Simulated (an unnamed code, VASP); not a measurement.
# Cross-check of MoS2 between VASP and the unnamed code

One calculation is typed for both programs; each brings its own data sets. How far apart do they land? The cell is taken from a series of runs on this material, whose earlier steps may have relaxed, scaled, displaced or heated it; both programs get it as it stands.

Method: plane waves, with VASP 6.6.1 beside it; PBEsol, in the unnamed code.

## (1) Starting point

The cell holds 3 atoms: 1 Mo and 2 S. Its edges and angles: a = 3.112 Å, b = 3.182 Å, c = 29.504 Å, α = 90.0°, β = 90.0°, γ = 119.3°. Vacuum lies along c.

## (2) VASP: zone-centre phonons, PBEsol, pair 1

Second derivatives magnify differences that forces hide, and they need a tight electronic threshold.

Lines of VASP's logs that name or quote its potential files are left out.

INCAR reads:

```
SYSTEM = MoS2
PREC = Accurate
ENCUT = 500
EDIFF = 1E-08
NELM = 120
ISMEAR = 1
SIGMA = 0.2
LREAL = .FALSE.
ALGO = Normal
GGA = PS
NBANDS = 19
LASPH = .TRUE.
LORBIT = 11
LWAVE = .FALSE.
LCHARG = .FALSE.
ISIF = 2
IBRION = 8
GGA_COMPAT = .FALSE.
NELMDL = -8
KPAR = 2
```

POSCAR reads:

```
MoS2
1.0
    3.1120395930      0.0000000000      0.0000000000
   -1.5560197965      2.7759585056      0.0000000000
    0.0000000000      0.0000000000     29.5040000000
Mo S
1 2
Direct
    0.0000000000      0.0000000000      0.3389370933
    0.3299179807      0.6598359614      0.3924751757
    0.6700820193      0.3401640386      0.2853990109
```

KPOINTS reads:

```
Automatic mesh
0
Gamma
15 15 1
0 0 0
```

The projector-augmented-wave data sets are Mo_sv and S (PBE family, release 64).

The run is started by

```
$ mpirun -np 2 vasp_std
```

Numbers of over 12 decimals in the logs are rounded to 6 here.

What it wrote:

```text
[banner, memory and clock lines left out]
running    2 mpi-ranks, on    1 nodes
 distrk:  each k-point on    1 cores,    2 groups
 distr:  one band on    1 cores,    1 groups

 POSCAR found type information on POSCAR MoS
 POSCAR found :  2 types and       3 ions
|                                                                             |
|               ----> ADVICE to this user running VASP <----                  |
|                                                                             |
|     You enforced a specific xc type in the INCAR file but a different       |
|     [... a line on the potential file left out ...]
|     I HOPE YOU KNOW WHAT YOU ARE DOING!                                     |
|                                                                             |

 LDA part: xc-table for (Slater+PW92), standard interpolation
 POSCAR, INCAR and KPOINTS ok, starting setup
 FFT: planning ... GRIDC
 FFT: planning ... GRID_SOFT
 FFT: planning ... GRID
 WAVECAR not read
 entering main loop
       N       E                     dE             d eps       ncg     rms          rms(c)
DAV:   1     0.147983662589E+03    0.14798E+03   -0.12683E+04  3456   0.996E+02
DAV:   2    -0.107157579530E+02   -0.15870E+03   -0.15530E+03  3429   0.215E+02
DAV:   3    -0.239438493531E+02   -0.13228E+02   -0.13111E+02  3321   0.567E+01
DAV:   4    -0.241302991488E+02   -0.18645E+00   -0.18510E+00  3282   0.727E+00
DAV:   5    -0.241340943355E+02   -0.37952E-02   -0.37942E-02  3309   0.104E+00
DAV:   6    -0.241342197913E+02   -0.12546E-03   -0.12545E-03  3342   0.171E-01
DAV:   7    -0.241342255333E+02   -0.57420E-05   -0.57419E-05  3345   0.327E-02
DAV:   8    -0.241342258488E+02   -0.31552E-06   -0.31569E-06  3353   0.707E-03    0.244E+01
DAV:   9    -0.231400556503E+02    0.99417E+00   -0.14995E+01  2513   0.218E+01    0.943E+00
DAV:  10    -0.230382567950E+02    0.10180E+00   -0.11481E+01  2567   0.174E+01    0.698E+00
DAV:  11    -0.225497965635E+02    0.48846E+00   -0.25095E+00  2563   0.859E+00    0.172E+00
DAV:  12    -0.225569349495E+02   -0.71384E-02   -0.10329E-01  2986   0.186E+00    0.103E+00
DAV:  13    -0.225478753519E+02    0.90596E-02   -0.55904E-02  2699   0.132E+00    0.171E-01
DAV:  14    -0.225475995422E+02    0.27581E-03   -0.18441E-03  2871   0.267E-01    0.761E-02
[...]
DAV:  23    -0.225478695175E+02   -0.12169E-04   -0.39270E-07  2742   0.177E-03    0.481E-04
DAV:  24    -0.225478737780E+02   -0.42605E-05   -0.94836E-08  2903   0.106E-03    0.450E-04
DAV:  25    -0.225478765361E+02   -0.27581E-05   -0.60478E-08  2629   0.637E-04    0.378E-04
DAV:  26    -0.225478775927E+02   -0.10566E-05   -0.15158E-08  2645   0.339E-04    0.141E-04
DAV:  27    -0.225478777534E+02   -0.16066E-06    0.12550E-10  2125   0.868E-05    0.862E-05
DAV:  28    -0.225478778821E+02   -0.12868E-06   -0.44445E-10  1979   0.124E-04    0.568E-05
DAV:  29    -0.225478778979E+02   -0.15791E-07    0.60081E-10  1819   0.503E-05    0.179E-05
DAV:  30    -0.225478779029E+02   -0.50086E-08    0.64224E-10  1594   0.250E-05
   1 F= -.22547878E+02 E0= -.22547020E+02  d E =-.257295E-02
 Linear response reoptimize wavefunctions to high precision
DAV:   1    -0.225478779043E+02   -0.14356E-08    0.67150E-10  1877   0.131E-05
DAV:   2    -0.225478779043E+02    0.32742E-10    0.67045E-10  1543   0.418E-06
 Linear response DOF=           6
 Linear response progress:
  Degree of freedom:   1/  6
       N       E                     dE             d eps       ncg     rms          rms(c)
RMM:   1    -0.768954681329E+00   -0.76895E+00    0.36088E+00  2630   0.205E+01
RMM:   2    -0.566560291264E+00    0.20239E+00   -0.27858E-01  3650   0.366E+00    0.137E-01
RMM:   3    -0.566157599496E+00    0.40269E-03   -0.62706E-03  4827   0.510E-01    0.708E-02
RMM:   4    -0.565155469729E+00    0.10021E-02   -0.66864E-04  5314   0.163E-01    0.263E-02
RMM:   5    -0.564950803610E+00    0.20467E-03   -0.10436E-04  5611   0.523E-02    0.662E-03
RMM:   6    -0.564991410101E+00   -0.40606E-04   -0.16019E-05  5147   0.172E-02    0.254E-03
RMM:   7    -0.565005093698E+00   -0.13684E-04   -0.64852E-06  5281   0.722E-03    0.159E-03
[...]
RMM:  16    -0.565026061141E+00   -0.41204E-07   -0.70625E-08  5652   0.466E-05    0.457E-07
RMM:  17    -0.565026097324E+00   -0.36183E-07   -0.15492E-08  5382   0.346E-05    0.543E-07
RMM:  18    -0.565026094524E+00    0.27998E-08    0.18458E-08  4680   0.257E-05    0.144E-07
 first order change of Fermi-energy   0.83388E-02
 force on displaced ion       1 direction 1 :  -8.027   0.000   0.000
 Linear response progress:
  Degree of freedom:   2/  6
       N       E                     dE             d eps       ncg     rms          rms(c)
RMM:   1    -0.776325599101E+00   -0.77633E+00    0.35280E+00  2601   0.206E+01
RMM:   2    -0.572289509429E+00    0.20404E+00   -0.28080E-01  3680   0.369E+00    0.135E-01
RMM:   3    -0.571880147950E+00    0.40936E-03   -0.62296E-03  4880   0.509E-01    0.714E-02
RMM:   4    -0.570959225159E+00    0.92092E-03   -0.57034E-04  5340   0.157E-01    0.258E-02
RMM:   5    -0.570782946690E+00    0.17628E-03   -0.90223E-05  5728   0.506E-02    0.965E-03
RMM:   6    -0.570795146468E+00   -0.12200E-04   -0.12968E-05  5182   0.185E-02    0.449E-03
RMM:   7    -0.570819147605E+00   -0.24001E-04   -0.39064E-06  4997   0.872E-03    0.186E-03
[...]
RMM:  11    -0.757152810901E+00   -0.17611E-05   -0.82311E-07  4744   0.938E-04    0.759E-05
RMM:  12    -0.757152281828E+00    0.52907E-06   -0.50268E-07  4981   0.491E-04    0.687E-05
RMM:  13    -0.757151618708E+00    0.66312E-06   -0.21384E-07  4566   0.468E-04    0.102E-04
RMM:  14    -0.757152051602E+00   -0.43289E-06   -0.24420E-07  4911   0.240E-04    0.261E-05
RMM:  15    -0.757152317176E+00   -0.26557E-06   -0.20002E-07  5164   0.170E-04    0.241E-05
RMM:  16    -0.757152589263E+00   -0.27209E-06   -0.11724E-07  5266   0.123E-04    0.127E-05
RMM:  17    -0.757152465497E+00    0.12377E-06   -0.14677E-07  4784   0.855E-05    0.647E-06
RMM:  18    -0.757152457370E+00    0.81271E-08   -0.14417E-07  4873   0.541E-05    0.472E-06
RMM:  19    -0.757152475814E+00   -0.18444E-07   -0.41510E-08  4909   0.376E-05    0.292E-06
RMM:  20    -0.757152481028E+00   -0.52141E-08   -0.93948E-08  4720   0.291E-05    0.123E-06
 first order change of Fermi-energy  -0.23153E-02
 force on displaced ion       1 direction 3 :   0.000   0.632 -23.009
 Linear response progress:
  Degree of freedom:   4/  6
       N       E                     dE             d eps       ncg     rms          rms(c)
RMM:   1    -0.103523113711E+00   -0.10352E+00   -0.12308E-01 10616   0.175E+00
RMM:   2    -0.904246963985E-01    0.13098E-01   -0.11933E-02  7204   0.550E-01    0.117E-01
RMM:   3    -0.908386047402E-01   -0.41391E-03   -0.56971E-04  7125   0.123E-01    0.649E-02
RMM:   4    -0.911337201191E-01   -0.29512E-03   -0.10184E-04  7360   0.521E-02    0.126E-02
RMM:   5    -0.911127317989E-01    0.20988E-04   -0.39635E-06  7763   0.120E-02    0.560E-03
RMM:   6    -0.910926670654E-01    0.20065E-04   -0.34326E-07  7555   0.406E-03    0.206E-03
RMM:   7    -0.911020679210E-01   -0.94009E-05   -0.10751E-07  7180   0.162E-03    0.874E-04
RMM:   8    -0.911035292411E-01   -0.14613E-05    0.10768E-08  7284   0.731E-04    0.301E-04
RMM:   9    -0.911031793994E-01    0.34984E-06    0.63193E-09  8293   0.226E-04    0.118E-04
RMM:  10    -0.911028270780E-01    0.35232E-06   -0.18239E-08  7687   0.666E-05    0.345E-05
RMM:  11    -0.911027611797E-01    0.65898E-07   -0.12388E-08  8040   0.458E-05    0.517E-06
RMM:  12    -0.911027772252E-01   -0.16045E-07   -0.54473E-08  8131   0.214E-05    0.301E-06
RMM:  13    -0.911027847877E-01   -0.75625E-08   -0.23312E-08  7681   0.171E-05    0.939E-07
 first order change of Fermi-energy  -0.39259E-02
 force on displaced ion       2 direction 1 :  -6.041   0.079  -0.004
 Linear response progress:
  Degree of freedom:   5/  6
       N       E                     dE             d eps       ncg     rms          rms(c)
RMM:   1    -0.105775795531E+00   -0.10578E+00   -0.12833E-01  6002   0.176E+00
RMM:   2    -0.919300823726E-01    0.13846E-01   -0.12577E-02  4069   0.563E-01    0.122E-01
RMM:   3    -0.923386254766E-01   -0.40854E-03   -0.57044E-04  4029   0.129E-01    0.675E-02
RMM:   4    -0.926269618390E-01   -0.28834E-03   -0.98820E-05  4178   0.553E-02    0.169E-02
RMM:   5    -0.926250490715E-01    0.19128E-05   -0.12592E-05  4041   0.205E-02    0.118E-02
RMM:   6    -0.926050830261E-01    0.19966E-04   -0.29264E-06  3961   0.108E-02    0.358E-03
RMM:   7    -0.925995169399E-01    0.55661E-05   -0.35766E-07  4523   0.367E-03    0.177E-03
RMM:   8    -0.926040458256E-01   -0.45289E-05   -0.18872E-07  4229   0.971E-04    0.811E-04
RMM:   9    -0.926084585953E-01   -0.44128E-05   -0.26992E-08  4298   0.773E-04    0.116E-04
RMM:  10    -0.926080676731E-01    0.39092E-06    0.13638E-07  4377   0.168E-04    0.612E-05
RMM:  11    -0.926076021131E-01    0.46556E-06   -0.14591E-08  4288   0.881E-05    0.194E-05
RMM:  12    -0.926076908274E-01   -0.88714E-07   -0.14204E-08  4550   0.378E-05    0.633E-06
RMM:  13    -0.926077237503E-01   -0.32923E-07    0.17282E-08  4285   0.281E-05    0.295E-06
RMM:  14    -0.926077106904E-01    0.13060E-07   -0.18929E-09  4270   0.231E-05    0.258E-06
RMM:  15    -0.926077042615E-01    0.64289E-08    0.13524E-08  4432   0.262E-05    0.108E-06
 first order change of Fermi-energy   0.60742E-01
 force on displaced ion       2 direction 2 :  -0.000  -5.476   0.253
 Linear response progress:
  Degree of freedom:   6/  6
       N       E                     dE             d eps       ncg     rms          rms(c)
RMM:   1    -0.174999823832E+00   -0.17500E+00   -0.12442E-01  6096   0.187E+00
RMM:   2    -0.157455817646E+00    0.17544E-01   -0.14896E-02  4064   0.622E-01    0.352E-01
RMM:   3    -0.157646092973E+00   -0.19028E-03   -0.95730E-04  3920   0.174E-01    0.245E-01
RMM:   4    -0.158062513177E+00   -0.41642E-03   -0.64772E-04  3783   0.147E-01    0.843E-02
RMM:   5    -0.157836892544E+00    0.22562E-03   -0.32450E-04  3757   0.106E-01    0.339E-02
RMM:   6    -0.157847928526E+00   -0.11036E-04   -0.17675E-05  4033   0.252E-02    0.846E-03
RMM:   7    -0.157843322059E+00    0.46065E-05   -0.17723E-06  4365   0.696E-03    0.390E-03
RMM:   8    -0.157842993787E+00    0.32827E-06   -0.38024E-07  4286   0.148E-03    0.188E-03
RMM:   9    -0.157845207162E+00   -0.22134E-05   -0.31239E-07  4258   0.696E-04    0.776E-04
RMM:  10    -0.157846175820E+00   -0.96866E-06   -0.29561E-07  4359   0.332E-04    0.165E-04
RMM:  11    -0.157845747428E+00    0.42839E-06   -0.24892E-07  4136   0.161E-04    0.256E-05
RMM:  12    -0.157845852699E+00   -0.10527E-06   -0.27954E-07  4480   0.582E-05    0.170E-05
RMM:  13    -0.157846021383E+00   -0.16868E-06   -0.26190E-07  4375   0.733E-05    0.203E-05
RMM:  14    -0.157846022025E+00   -0.64199E-09   -0.31394E-07  4292   0.338E-05    0.108E-05
RMM:  15    -0.157846073957E+00   -0.51932E-07   -0.32964E-07  4678   0.539E-05    0.541E-06
RMM:  16    -0.157846089310E+00   -0.15353E-07   -0.28762E-07  4701   0.382E-05    0.273E-06
RMM:  17    -0.157846094530E+00   -0.52205E-08   -0.30864E-07  4081   0.188E-05    0.126E-06
RMM:  18    -0.157846096476E+00   -0.19459E-08   -0.30906E-07  4070   0.193E-05    0.118E-06
RMM:  19    -0.157846101508E+00   -0.50319E-08   -0.29049E-07  3914   0.167E-05    0.601E-07
RMM:  20    -0.157846104874E+00   -0.33655E-08   -0.28799E-07  3963   0.161E-05    0.219E-07
RMM:  21    -0.157846106098E+00   -0.12244E-08   -0.32075E-07  3403   0.147E-05    0.283E-07
RMM:  22    -0.157846106673E+00   -0.57437E-09   -0.27698E-07  3374   0.147E-05    0.131E-07
RMM:  23    -0.157846106955E+00   -0.28242E-09   -0.29633E-07  3402   0.147E-05    0.628E-08
 first order change of Fermi-energy  -0.43299E+00
 force on displaced ion       2 direction 3 :  -0.000   0.247 -13.274
 Linear response finished
```

From OUTCAR (step 2):

```text
ion  position               nearest neighbor table
   1  0.000  0.000  0.339-   3 2.41   3 2.41   2 2.41   2 2.41   3 2.42   2 2.42
   2  0.330  0.660  0.392-   1 2.41   1 2.41   1 2.42
   3  0.670  0.340  0.285-   1 2.41   1 2.41   1 2.42

  LATTYP: Found a base centered orthorhombic cell.
 ALAT       =     3.1120395930
 B/A-ratio  =     1.7840123319
 C/A-ratio  =     9.4805991757

 Subroutine GETGRP returns: Found  4 space group operations
 (whereof  2 operations were pure point group operations)

The static configuration has the point symmetry C_1h.
 The point group associated with its full space group is C_2h.

 Found     64 irreducible k-points:

   k-points           NKPTS =     64   k-points in BZ     NKDIM =     64   number of bands    NBANDS=     19

   dimension x,y,z NGX =    24 NGY =   24 NGZ =  216
   dimension x,y,z NGXF=    48 NGYF=   48 NGZF=  432

   ENCUT  =  500.0 eV  36.75 Ry    6.06 a.u.   5.67  5.80 53.79*2*pi/ulx,y,z

   NELECT =      26.0000    total number of electrons

 k-points in reciprocal lattice and weights: Automatic mesh
   0.00000000  0.00000000  0.00000000       0.004
   0.06666667  0.00000000  0.00000000       0.018
   0.13333333  0.00000000  0.00000000       0.018
   0.20000000  0.00000000  0.00000000       0.018
   0.26666667  0.00000000  0.00000000       0.018
   0.33333333  0.00000000  0.00000000       0.018
   0.40000000  0.00000000  0.00000000       0.018
   0.46666667  0.00000000  0.00000000       0.018
   0.00000000  0.06666667  0.00000000       0.009
[...]
0.00000000  0.46666667  0.00000000       0.009
   0.06666667  0.46666667  0.00000000       0.009

 average (electrostatic) potential at core
       1 -84.6729       2 -94.5508       3 -94.5508

  Total        0.2238884     -1.4155480     -0.0103068      0.0000000      0.0009477      0.0000000
  in kB        1.4073537     -8.8980777     -0.0647883      0.0000000      0.0059574      0.0000000
  external PRESSURE =      -2.5185041 kB  Pullay stress =       0.0000000 kB

  energy-cutoff  :      500.00
  volume of cell :      254.88
      direct lattice vectors                 reciprocal lattice vectors
     3.112039593  0.000000000  0.000000000     0.321332673  0.180117966  0.000000000
    -1.556019796  2.775958506  0.000000000     0.000000000  0.360235932  0.000000000
     0.000000000  0.000000000 29.504000000     0.000000000  0.000000000  0.033893709

 POSITION                                       TOTAL-FORCE (eV/Angst)
 -----------------------------------------------------------------------------------
      0.00000      0.00000     10.00000         0.000000      0.000000      0.000000
      0.00000      1.83168     11.57959         0.000000      0.000362      0.003885
      1.55602      0.94428      8.42041         0.000000     -0.000362     -0.003885
 -----------------------------------------------------------------------------------
    total drift:                               -0.000000      0.000000      0.000022

 Eigenvectors and eigenvalues of the dynamical matrix
 ----------------------------------------------------

   1 f  =   12.096299 THz    76.003288 2PiTHz  403.489104 cm-1    50.026251 meV
             X         Y         Z           dx          dy          dz
      0.000000  0.000000 10.000000     0.000000    0.024237   -0.632769
      0.000000  1.831677 11.579588     0.000000   -0.021965    0.546832
      1.556020  0.944281  8.420412    -0.000000   -0.021965    0.546832

   2 f  =   10.716110 THz    67.331305 2PiTHz  357.450952 cm-1    44.318250 meV
             X         Y         Z           dx          dy          dz
      0.000000  0.000000 10.000000     0.000000    0.000000   -0.000000
      0.000000  1.831677 11.579588     0.000000   -0.014748    0.706953
      1.556020  0.944281  8.420412    -0.000000    0.014748   -0.706953

   3 f  =    7.848916 THz    49.316192 2PiTHz  261.811645 cm-1    32.460492 meV
             X         Y         Z           dx          dy          dz
      0.000000  0.000000 10.000000     0.000000    0.000000    0.000000
      0.000000  1.831677 11.579588     0.707107    0.000000    0.000000
      1.556020  0.944281  8.420412    -0.707107   -0.000000   -0.000000

   4 f  =    7.835445 THz    49.231555 2PiTHz  261.362324 cm-1    32.404784 meV
             X         Y         Z           dx          dy          dz
      0.000000  0.000000 10.000000    -0.000000   -0.000000   -0.000000
      0.000000  1.831677 11.579588     0.000000   -0.706953   -0.014748
      1.556020  0.944281  8.420412    -0.000000    0.706953    0.014748

   5 f  =    7.136972 THz    44.842918 2PiTHz  238.063761 cm-1    29.516131 meV
             X         Y         Z           dx          dy          dz
      0.000000  0.000000 10.000000    -0.633603   -0.000000   -0.000000
      0.000000  1.831677 11.579588     0.547059    0.000000    0.000000
      1.556020  0.944281  8.420412     0.547059    0.000000    0.000000

   6 f  =    6.073465 THz    38.160708 2PiTHz  202.588995 cm-1    25.117823 meV
             X         Y         Z           dx          dy          dz
      0.000000  0.000000 10.000000    -0.000000    0.635788    0.026997
      0.000000  1.831677 11.579588     0.000000   -0.545076   -0.020365
      1.556020  0.944281  8.420412     0.000000   -0.545076   -0.020365

   7 f/i=    0.001698 THz     0.010671 2PiTHz    0.056652 cm-1     0.007024 meV
             X         Y         Z           dx          dy          dz
      0.000000  0.000000 10.000000     0.000000    0.396078   -0.665310
      0.000000  1.831677 11.579588     0.000000    0.228887   -0.384517
      1.556020  0.944281  8.420412     0.000000    0.228887   -0.384517

   8 f/i=    0.005883 THz     0.036962 2PiTHz    0.196226 cm-1     0.024329 meV
             X         Y         Z           dx          dy          dz
      0.000000  0.000000 10.000000     0.773658   -0.000000    0.000000
      0.000000  1.831677 11.579588     0.448025   -0.000000    0.000000
      1.556020  0.944281  8.420412     0.448025   -0.000000    0.000000

   9 f/i=    0.032844 THz     0.206368 2PiTHz    1.095572 cm-1     0.135834 meV
             X         Y         Z           dx          dy          dz
      0.000000  0.000000 10.000000    -0.000000   -0.662049   -0.395269
      0.000000  1.831677 11.579588    -0.000000   -0.387325   -0.229579
      1.556020  0.944281  8.420412    -0.000000   -0.387325   -0.229579

 ELASTIC MODULI CONTR FROM IONIC RELAXATION (kBar)
 Direction    XX          YY          ZZ          XY          YZ          ZX
 --------------------------------------------------------------------------------
 XX        -189.1474   -117.2022   -265.8478     -0.0000    104.3464      0.0000
 YY        -117.2022   -190.8331   -272.1815      0.0000    -91.8859     -0.0000
 ZZ        -265.8478   -272.1815   -471.3251      0.0000      4.3629     -0.0000
 XY          -0.0000      0.0000      0.0000    -43.7436      0.0000     97.6690
 YZ         104.3464    -91.8859      4.3629      0.0000   -264.8688     -0.0000
 ZX           0.0000     -0.0000     -0.0000     97.6690     -0.0000   -218.0711
 --------------------------------------------------------------------------------
```

This run has no spin polarisation, so a moment on Mo, if there is one, isn't seen. Energies printed during the response cycles are not total energies of the cell.

(Part 1 of 2 ends here.)

[Lines on the potential files, build, host, timing and source positions are cut from VASP's logs without a mark.]

[Logs are printed without paths, hosts, clocks, repeated set-up lines and the standing remarks that a program may print on its own settings, such as how far it seeks lower states.]

[Hosts, paths, dates, database ids (printed as entryN), source tags and the programs' standing remarks are cut or masked in the printed files.]

[VASP runs that did not converge can be left out without a line of their own.]
